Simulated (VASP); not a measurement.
# KC8 (P4/mmm) in VASP: single point with PBE

Aim: the single point of KC8 with PBE.

Program: VASP 6.6.1. These are calculated values, not measurements. Logs are shortened: lines on timing, memory, paths and dates and some standing lists are left out, and cuts for length are marked.

## (1) Starting point

Symmetry: P4/mmm, No. 123, tetragonal system. Conventional cell: a = 4.709 Å, b = 4.709 Å, c = 3.439 Å, α = 90.00°, β = 90.00°, γ = 90.00°. K (site symmetry 4/mmm) is surrounded by 16 C at 2.57 to 2.62 Å. C (site symmetry 2mm) is surrounded by 3 C at 1.37 to 1.54 Å. C (site symmetry m2m) has 4 C at 1.54 to 1.71 Å as nearest neighbours.

The cell was built by a generator and needn't be a form met in nature.

## (2) Single point, PBE

File INCAR:

```
SYSTEM = KC8
PREC = Accurate
ENCUT = 520
EDIFF = 1E-6
ISMEAR = 0
SIGMA = 0.1
LREAL = .False.
LASPH = .True.
NELM = 100
ALGO = Fast
ISIF = 2
LWAVE = .False.
LCHARG = .True.
GGA = PE
LELF = .True.
LVHAR = .True.
NBANDS = 30
```

File KPOINTS:

```
Automatic mesh
0
Gamma
  8 8 12
  0 0 0
```

File POSCAR:

```
KC8
1.0
    4.7085216927      0.0000000000      0.0000000000
    0.0000000000      4.7085216927      0.0000000000
    0.0000000000      0.0000000000      3.4391483639
K C
1 8
Direct
    0.5000000000      0.5000000000      0.5000000000
    0.5000000000      0.0000000000      0.8003375573
    0.0000000000      0.5000000000      0.8003375573
    0.2569416434      0.0000000000      0.5000000000
    0.7430583566      0.0000000000      0.5000000000
    0.0000000000      0.2569416434      0.5000000000
    0.0000000000      0.7430583566      0.5000000000
    0.5000000000      0.0000000000      0.1996624427
    0.0000000000      0.5000000000      0.1996624427
```

Potentials or basis: VASP PAW PBE potentials, release 64 (K_sv, C).

On the command line:

```
> cat potpaw_PBE.64/K_sv/POTCAR potpaw_PBE.64/C/POTCAR > POTCAR
> mpirun -np 1 vasp_std > vasp.out
```

OUTCAR:

```text
SYSTEM = KC8
   PREC = Accurate
   ENCUT = 520
   EDIFF = 1E-6
   ISMEAR = 0
   LREAL = .False.
   LASPH = .True.
   NELM = 100
   ISIF = 2
   GGA = PE

 ion  position               nearest neighbor table
   1  0.500  0.500  0.500-   2 2.57   3 2.57   8 2.57   9 2.57   2 2.57   8 2.57   3 2.57   9 2.57
                             6 2.62   4 2.62   5 2.62   7 2.62   4 2.62   6 2.62   7 2.62   5 2.62
   2  0.500  0.000  0.800-   8 1.37   5 1.54   4 1.54   8 2.07   1 2.57   1 2.57
   3  0.000  0.500  0.800-   9 1.37   7 1.54   6 1.54   9 2.07   1 2.57   1 2.57
   4  0.257  0.000  0.500-   2 1.54   8 1.54   7 1.71   6 1.71   1 2.62   1 2.62
   5  0.743  0.000  0.500-   2 1.54   8 1.54   7 1.71   6 1.71   1 2.62   1 2.62
   6  0.000  0.257  0.500-   3 1.54   9 1.54   5 1.71   4 1.71   1 2.62   1 2.62
   7  0.000  0.743  0.500-   3 1.54   9 1.54   5 1.71   4 1.71   1 2.62   1 2.62
   8  0.500  0.000  0.200-   2 1.37   4 1.54   5 1.54   2 2.07   1 2.57   1 2.57
   9  0.000  0.500  0.200-   3 1.37   6 1.54   7 1.54   3 2.07   1 2.57   1 2.57

  LATTYP: Found a simple tetragonal cell.
 ALAT       =     4.7085216927
 C/A-ratio  =     0.7304093701

  Lattice vectors:

 A1 = (   4.7085216927,   0.0000000000,   0.0000000000)
 A2 = (   0.0000000000,   4.7085216927,   0.0000000000)
 A3 = (   0.0000000000,   0.0000000000,   3.4391483639)

Analysis of symmetry for initial positions (statically):
=====================================================================
 Subroutine PRICEL returns:
 Original cell was already a primitive cell.

 Routine SETGRP: Setting up the symmetry group for a
 simple tetragonal supercell.

 Subroutine GETGRP returns: Found 16 space group operations
 (whereof 16 operations were pure point group operations)
 out of a pool of 16 trial point group operations.

The static configuration has the point symmetry D_4h.

Analysis of symmetry for dynamics (positions and initial velocities):
=====================================================================
 Subroutine PRICEL returns:
 Original cell was already a primitive cell.

 Routine SETGRP: Setting up the symmetry group for a
 simple tetragonal supercell.

 Subroutine GETGRP returns: Found 16 space group operations
 (whereof 16 operations were pure point group operations)
 out of a pool of 16 trial point group operations.

The dynamic configuration has the point symmetry D_4h.

 Subroutine INISYM returns: Found 16 space group operations
 (whereof 16 operations are pure point group operations),
 and found     1 'primitive' translations
[... 118 lines left out ...]
   TEBEG  =    0.0;   TEEND  =   0.0 temperature during run
   PSTRESS=    0.0 pullay stress
   NELECT =      41.0000    total number of electrons
   NUPDOWN=      -1.0000    fix difference up-down
   EMIN   =  10.00;   EMAX   =-10.00  energy-range for DOS
   EFERMI =   0.00;   METHOD = LEGACY
   ISMEAR =     0;   SIGMA  =   0.10  broadening in eV -4-tet -1-fermi 0-gaus
   EFERMI_NEDOS =   21; number of points for ismear=-14 and -15
   IALGO  =     68    algorithm
   IMIX   =      4    mixing-type and parameters
     AMIX     =   0.40;   BMIX     =  1.00
     AMIX_MAG =   1.60;   BMIX_MAG =  1.00
  volume/ion in A,a.u.               =       8.47        57.17
  Fermi-wavevector in a.u.,A,eV,Ry     =   1.331260  2.515716 24.112955  1.772252
  Thomas-Fermi vector in A             =   2.460284
   LORBIT       =      0    0 simple, 1 ext, 2 COOP (PROOUT), +10 PAW based schemes
   GGA     = PE    functional components
   LHFCALC =     F    Hartree Fock is set to
   AEXX    =    0.0000 exact exchange contribution
   IVDW    =     0    specifies the selected vdW correction
   LEPSILON=     F    determine dielectric tensor
   LRPA    =     F    only Hartree local field effects (RPA)
 non-spin polarized calculation
 RMM-DIIS sequential band-by-band and
 Gauss-broadening in eV      SIGMA  =   0.10
  energy-cutoff  :      520.00
  volume of cell :       76.25
 maximum number of plane-waves:      2077
 NGX is ok and might be reduce to    36
   NGX = 17   NGY = 17   NGZ = 13

 number of electron      40.9999997 magnetization

 Free energy of the ion-electron system (eV)
  ---------------------------------------------------
  ext. energy  EPLUGINS =         0.00000000
  ---------------------------------------------------
  free energy    TOTEN  =       -67.98589650 eV

  energy without entropy =      -67.98009120  energy(sigma->0) =      -67.98299385

 E-fermi :   7.0873     XC(G=0): -11.3292

 val. band max:        7.0818085319   @ k =   0.2500   0.0000   0.2500
 cond. band min:       7.0932042334   @ k =   0.1250   0.0000   0.3333
 fundamental gap:      0.0113957015
 Fermi energy:         7.0873432290

 k-point     1 :       0.0000    0.0000    0.0000
  band No.  band energies     occupation
      1     -23.7168      2.00000
      2     -13.1997      2.00000
      3     -11.5389      2.00000
      4      -8.4584      2.00000
      5      -8.4584      2.00000
      6      -7.1085      2.00000
[... 781 lines left out ...]
     29      13.8172      0.00000
     30      13.9529      0.00000

 [... further k-points ...]

------------------------ aborting loop because EDIFF is reached ----------------------------------------

  FORCE on cell =-STRESS in cart. coord.  units (eV):
  Direction    XX          YY          ZZ          XY          YZ          ZX
  --------------------------------------------------------------------------------------
  -------------------------------------------------------------------------------------
  Total        0.4265155      0.4265155      0.2341159      0.0000000      0.0000000      0.0000000
  in kB        8.9624205      8.9624205      4.9195053      0.0000000      0.0000000      0.0000000
  external PRESSURE =       7.6147821 kB  Pullay stress =       0.0000000 kB

 VOLUME and BASIS-vectors are now :
 -----------------------------------------------------------------------------
  energy-cutoff  :      520.00
  volume of cell :       76.25
      direct lattice vectors                 reciprocal lattice vectors
     4.708521693  0.000000000  0.000000000     0.212380884  0.000000000  0.000000000
     0.000000000  4.708521693  0.000000000     0.000000000  0.212380884  0.000000000
     0.000000000  0.000000000  3.439148364     0.000000000  0.000000000  0.290769660

 POSITION                                       TOTAL-FORCE (eV/Angst)
 -----------------------------------------------------------------------------------
      2.35426      2.35426      1.71957        -0.000000     -0.000000      0.000000
      2.35426      0.00000      2.75248        -0.000000     -0.000000      0.019013
      0.00000      2.35426      2.75248        -0.000000     -0.000000      0.019013
      1.20982      0.00000      1.71957        -0.051924     -0.000000     -0.000000
      3.49871      0.00000      1.71957         0.051924     -0.000000      0.000000
      0.00000      1.20982      1.71957        -0.000000     -0.051924      0.000000
      0.00000      3.49871      1.71957        -0.000000      0.051924      0.000000
      2.35426      0.00000      0.68667        -0.000000     -0.000000     -0.019013
      0.00000      2.35426      0.68667        -0.000000     -0.000000     -0.019013
 -----------------------------------------------------------------------------------
    total drift:                                0.000000      0.000000      0.000000

  FREE ENERGIE OF THE ION-ELECTRON SYSTEM (eV)
  ---------------------------------------------------
  free  energy   TOTEN  =       -67.9858965018 eV

  energy  without entropy=      -67.9800912047  energy(sigma->0) =      -67.98299385
```

stdout:

```text
POSCAR found type information on POSCAR K C
 POSCAR found :  2 types and       9 ions
 scaLAPACK will be used
 LDA part: xc-table for (Slater+PW92), standard interpolation
 POSCAR, INCAR and KPOINTS ok, starting setup
 FFT: planning ... GRIDC
 FFT: planning ... GRID_SOFT
 FFT: planning ... GRID
 WAVECAR not read
 entering main loop
WARNING in EDDRMM: call to ZHEGV failed, returncode =   8  4     21
WARNING in EDDRMM: call to ZHEGV failed, returncode =   6  3     19
WARNING in EDDRMM: call to ZHEGV failed, returncode =   8  4     17
WARNING in EDDRMM: call to ZHEGV failed, returncode =   6  3      4
WARNING in EDDRMM: call to ZHEGV failed, returncode =   8  4     19
WARNING in EDDRMM: call to ZHEGV failed, returncode =   6  3     11
WARNING in EDDRMM: call to ZHEGV failed, returncode =   8  4     19
WARNING in EDDRMM: call to ZHEGV failed, returncode =   8  4     20
WARNING in EDDRMM: call to ZHEGV failed, returncode =   8  4     20
WARNING in EDDRMM: call to ZHEGV failed, returncode =   6  3     16
WARNING in EDDRMM: call to ZHEGV failed, returncode =   8  4     21
WARNING in EDDRMM: call to ZHEGV failed, returncode =   8  4      5
WARNING in EDDRMM: call to ZHEGV failed, returncode =   6  3     14
WARNING in EDDRMM: call to ZHEGV failed, returncode =   8  4     21
```

Wall time 7.2 min (1 thread of Intel Xeon Platinum 8375C at 2.90GHz (Ice Lake), shared host); peak memory 0.31 GiB.

What came out:

```yaml
Free_energy: -67.9859 eV
Pressure: 0.8 GPa
Largest_force: 0.052 eV/Å
Band_gap_on_the_k_mesh: none (metal or under the smearing width)
```

Forces on the atoms (eV/Å):
```
K    0.000  0.000  0.000
C    0.000  0.000  0.019
C    0.000  0.000  0.019
C   -0.052  0.000  0.000
C    0.052  0.000  0.000
C    0.000 -0.052  0.000
C    0.000  0.052  0.000
C    0.000  0.000 -0.019
C    0.000  0.000 -0.019
```
